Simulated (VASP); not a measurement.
The cell holds one Tc (hcp) (0 0 0 1) slab, with vacuum along c, ions free to move until forces fall under 0.03 eV/Å, no reconstruction beyond this cell, dipole correction on.

```
Tc
1.0
    2.74739     0.00000     0.00000
   -1.37369     2.37931     0.00000
    0.00000     0.00000    32.64453
Tc
8
Direct
  0.66667   0.33333   0.32885
  0.33333   0.66667   0.26618
  0.66667   0.33333   0.46469
  0.33333   0.66667   0.40008
  0.66667   0.33333   0.59992
  0.33333   0.66667   0.53531
  0.66667   0.33333   0.73382
  0.33333   0.66667   0.67115
```

All values below come from PBE GGA, VASP's PBE PAW potentials (set 64) (plane waves; VASP 6.6.1). Run with 400 eV cut-off, 12×12×1 Γ-centred mesh, first-order Methfessel-Paxton smearing of 0.10 eV, potentials Tc_pv.

Slab and bulk use different k-meshes, so the surface energy is good to a few per cent at best.

Predict its surface energy, work function, band gap (on the k-mesh).

The surface energy is 2.21 J/m² and the work function is 4.64 eV. The band gap (on the k-mesh) is none (metal, semimetal or under 0.01 eV).

The cell is a thin slab with vacuum, built from Tc (hcp): (001) face.
